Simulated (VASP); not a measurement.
# Tm2I3 (P4/mmm) in VASP: notebook

Runs on Tm2I3. Level: PBE. Tasks: single point, relaxation of cell and atoms.

Everything below comes from runs of VASP 6.6.1. Logs are shortened: lines on timing, memory, paths and dates and some standing lists are left out, and cuts for length are marked.

### Step 1. The cell of the first run

Symmetry: P4/mmm, No. 123, tetragonal system. The conventional cell has a = 4.745 Å, b = 4.745 Å, c = 8.789 Å, α = 90.00°, β = 90.00°, γ = 90.00°. Tm (site symmetry 4/mmm) has 4 Tm at 3.36 Å and 8 I at 3.93 Å within 4.4 Å. Tm (site symmetry 4/mmm) has 2 I at 2.04 Å within 2.7 Å. Within 2.7 Å of I (site symmetry 4mm) lie 1 Tm at 2.04 Å and 1 I at 2.36 Å. Within 3.1 Å of I (site symmetry 4/mmm) lie 2 I at 2.36 Å.

The cell was built from a structure type or drawn by symmetry, and may not be a known phase.

### Step 2. Single point, PBE

The input, INCAR:

```
SYSTEM = Tm2I3
PREC = Accurate
ENCUT = 500
EDIFF = 1E-6
ISMEAR = 0
SIGMA = 0.1
LREAL = .False.
LASPH = .True.
NELM = 200
ALGO = Normal
ISIF = 2
LWAVE = .False.
LCHARG = .True.
GGA = PE
LELF = .True.
LVHAR = .True.
NBANDS = 28
GGA_COMPAT = .False.
LMAXMIX = 6
```

The input, KPOINTS:

```
regular mesh
0
Gamma
  4 4 2
  0 0 0
```

The input, POSCAR:

```
Tm2I3
1.0
    4.7453475000      0.0000000000      0.0000000000
    0.0000000000      4.7453475000      0.0000000000
    0.0000000000      0.0000000000      8.7886570800
Tm I
2 3
Direct
    0.0000000000      0.0000000000      0.0000000000
    0.5000000000      0.5000000000      0.0000000000
    0.5000000000      0.5000000000      0.7681625800
    0.5000000000      0.5000000000      0.2318374200
    0.5000000000      0.5000000000      0.5000000000
```

Potentials or basis: VASP PAW PBE potentials, release 64 (Tm_3, I), 4f in core.

Started as:

```sh
> cat potpaw_PBE.64/Tm_3/POTCAR potpaw_PBE.64/I/POTCAR > POTCAR
> mpirun -np 1 vasp_std > vasp.out
```

OUTCAR:

```text
SYSTEM = Tm2I3
   PREC = Accurate
   ENCUT = 500
   EDIFF = 1E-6
   ISMEAR = 0
   LREAL = .False.
   LASPH = .True.
   NELM = 200
   ISIF = 2
   GGA = PE

 ion  position               nearest neighbor table
   1  0.000  0.000  0.000-   2 3.36   2 3.36   2 3.36   2 3.36
   2  0.500  0.500  0.000-   3 2.04   4 2.04   1 3.36   1 3.36   1 3.36   1 3.36
   3  0.500  0.500  0.768-   2 2.04   5 2.36
   4  0.500  0.500  0.232-   2 2.04   5 2.36
   5  0.500  0.500  0.500-   3 2.36   4 2.36

  LATTYP: Found a simple tetragonal cell.
 ALAT       =     4.7453475000
 C/A-ratio  =     1.8520576375

  Lattice vectors:

 A1 = (   4.7453475000,   0.0000000000,   0.0000000000)
 A2 = (   0.0000000000,   4.7453475000,   0.0000000000)
 A3 = (   0.0000000000,   0.0000000000,   8.7886570800)

Analysis of symmetry for initial positions (statically):
=====================================================================
 Subroutine PRICEL returns:
 Original cell was already a primitive cell.

 Routine SETGRP: Setting up the symmetry group for a
 simple tetragonal supercell.

 Subroutine GETGRP returns: Found 16 space group operations
 (whereof 16 operations were pure point group operations)
 out of a pool of 16 trial point group operations.

The static configuration has the point symmetry D_4h.

Analysis of symmetry for dynamics (positions and initial velocities):
=====================================================================
 Subroutine PRICEL returns:
 Original cell was already a primitive cell.

 Routine SETGRP: Setting up the symmetry group for a
 simple tetragonal supercell.

 Subroutine GETGRP returns: Found 16 space group operations
 (whereof 16 operations were pure point group operations)
 out of a pool of 16 trial point group operations.

The dynamic configuration has the point symmetry D_4h.

 Subroutine INISYM returns: Found 16 space group operations
 (whereof 16 operations are pure point group operations),
 and found     1 'primitive' translations

----------------------------------------------------------------------------------------

                                     Primitive cell

  volume of cell :     197.9058

[... 77 lines left out ...]
   LSORBIT =      F    spin-orbit coupling
   LASPH  =      T    aspherical Exc in radial PAW
   ENCUT  =  500.0 eV  36.75 Ry    6.06 a.u.   8.65  8.65 16.02*2*pi/ulx,y,z
   NELM   =    200;   NELMIN=  2; NELMDL= -5     # of ELM steps
   EDIFF  = 0.1E-05   stopping-criterion for ELM
   LREAL  =      F    real-space projection
   EDIFFG = 0.1E-04   stopping-criterion for IOM
   NSW    =      0    number of steps for IOM
   IBRION =     -1    ionic relax: 0-MD 1-quasi-New 2-CG
   NFREE  =      0    steps in history (QN), initial steepest desc. (CG)
   ISIF   =      2    stress and relaxation
   ISYM   =      2    0-nonsym 1-usesym 2-fastsym
   POTIM  = 0.5000    time-step for ionic-motion
   TEBEG  =    0.0;   TEEND  =   0.0 temperature during run
   PSTRESS=    0.0 pullay stress
   NELECT =      39.0000    total number of electrons
   NUPDOWN=      -1.0000    fix difference up-down
   EMIN   =  10.00;   EMAX   =-10.00  energy-range for DOS
   EFERMI =   0.00;   METHOD = LEGACY
   ISMEAR =     0;   SIGMA  =   0.10  broadening in eV -4-tet -1-fermi 0-gaus
   EFERMI_NEDOS =   21; number of points for ismear=-14 and -15
   IALGO  =     38    algorithm
   IMIX   =      4    mixing-type and parameters
     AMIX     =   0.40;   BMIX     =  1.00
     AMIX_MAG =   1.60;   BMIX_MAG =  1.00
  volume/ion in A,a.u.               =      39.58       267.11
  Fermi-wavevector in a.u.,A,eV,Ry     =   0.952672  1.800289 12.348436  0.907584
  Thomas-Fermi vector in A             =   2.081257
   LORBIT       =      0    0 simple, 1 ext, 2 COOP (PROOUT), +10 PAW based schemes
   GGA     = PE    functional components
   LHFCALC =     F    Hartree Fock is set to
   AEXX    =    0.0000 exact exchange contribution
   IVDW    =     0    specifies the selected vdW correction
   LEPSILON=     F    determine dielectric tensor
   LRPA    =     F    only Hartree local field effects (RPA)
 non-spin polarized calculation
 Gauss-broadening in eV      SIGMA  =   0.10
  energy-cutoff  :      500.00
  volume of cell :      197.91
 maximum number of plane-waves:      5088
 NGX is ok and might be reduce to    36
   NGX = 17   NGY = 17   NGZ = 33

 number of electron      38.9999996 magnetization

 Free energy of the ion-electron system (eV)
  ---------------------------------------------------
  ext. energy  EPLUGINS =         0.00000000
  ---------------------------------------------------
  free energy    TOTEN  =         4.87566847 eV

  energy without entropy =        4.89588974  energy(sigma->0) =        4.88577911

 E-fermi :   4.7414     XC(G=0):  -7.9132

 val. band max:        4.7145448072   @ k =   0.2500   0.2500   0.5000
 cond. band min:       4.7972931312   @ k =   0.0000   0.0000   0.5000
 fundamental gap:      0.0827483240
 Fermi energy:         4.7414287601

 k-point     1 :       0.0000    0.0000    0.0000
  band No.  band energies     occupation
      1     -24.0036      2.00000
      2     -22.4830      2.00000
      3     -21.9532      2.00000
      4     -21.9532      2.00000
      5     -20.3624      2.00000
      6     -20.3624      2.00000
[... 361 lines left out ...]
     27       7.3000      0.00000
     28       7.3780      0.00000

------------------------ aborting loop because EDIFF is reached ----------------------------------------

  FORCE on cell =-STRESS in cart. coord.  units (eV):
  Direction    XX          YY          ZZ          XY          YZ          ZX
  --------------------------------------------------------------------------------------
  -------------------------------------------------------------------------------------
  Total       -1.5658260     -1.5658260    144.8086407      0.0000000      0.0000000      0.0000000
  in kB      -12.6763876    -12.6763876   1172.3208733      0.0000000      0.0000000      0.0000000
  external PRESSURE =     382.3226994 kB  Pullay stress =       0.0000000 kB

 VOLUME and BASIS-vectors are now :
 -----------------------------------------------------------------------------
  energy-cutoff  :      500.00
  volume of cell :      197.91
      direct lattice vectors                 reciprocal lattice vectors
     4.745347500  0.000000000  0.000000000     0.210732723  0.000000000  0.000000000
     0.000000000  4.745347500  0.000000000     0.000000000  0.210732723  0.000000000
     0.000000000  0.000000000  8.788657080     0.000000000  0.000000000  0.113783026

 POSITION                                       TOTAL-FORCE (eV/Angst)
 -----------------------------------------------------------------------------------
      0.00000      0.00000      0.00000         0.000000      0.000000      0.000000
      2.37267      2.37267      0.00000         0.000000      0.000000      0.000000
      2.37267      2.37267      6.75112         0.000000      0.000000    -12.167211
      2.37267      2.37267      2.03754         0.000000     -0.000000     12.167211
      2.37267      2.37267      4.39433         0.000000      0.000000      0.000000
 -----------------------------------------------------------------------------------
    total drift:                                0.000000      0.000000     -0.000000

  FREE ENERGIE OF THE ION-ELECTRON SYSTEM (eV)
  ---------------------------------------------------
  free  energy   TOTEN  =         4.8756684744 eV

  energy  without entropy=        4.8958897357  energy(sigma->0) =        4.88577911
```

stdout:

```text
POSCAR found type information on POSCAR TmI
 POSCAR found :  2 types and       5 ions
 scaLAPACK will be used
 LDA part: xc-table for (Slater+PW92), standard interpolation
 POSCAR, INCAR and KPOINTS ok, starting setup
 FFT: planning ... GRIDC
 FFT: planning ... GRID_SOFT
 FFT: planning ... GRID
 WAVECAR not read
 entering main loop
```

Run time: 51 s. Hardware: 1 thread of Intel Xeon 6975P-C (Granite Rapids), shared host; peak memory 0.29 GiB.

Results:

```yaml
Free_energy: 4.8757 eV
Pressure: 38.2 GPa
Largest_force: 12.167 eV/Å
Band_gap_on_the_k_mesh: zero (an odd number of electrons rules out a gap without spin polarisation)
```

Forces in eV/Å, atoms in the order of the input:
```
Tm    0.000   0.000   0.000
Tm    0.000   0.000   0.000
I     0.000   0.000 -12.167
I     0.000   0.000  12.167
I     0.000   0.000   0.000
```

Caveat: the stress differs along the axes, from -1 to 117 GPa; spin-orbit coupling is left out, which moves the levels of the heavy elements; the 4f electrons are frozen in the core, so they carry no moment and show no levels; an odd number of electrons without spin polarisation forces a metal; a magnetic or distorted state may lie lower; the run has no spin polarisation. Spin polarisation is off, so any magnetic state and its effect on volume and gap are missing.

(Continued in part 2 of 2.)

The gap in the log of VASP goes by the Fermi energy; the results here count the filled bands.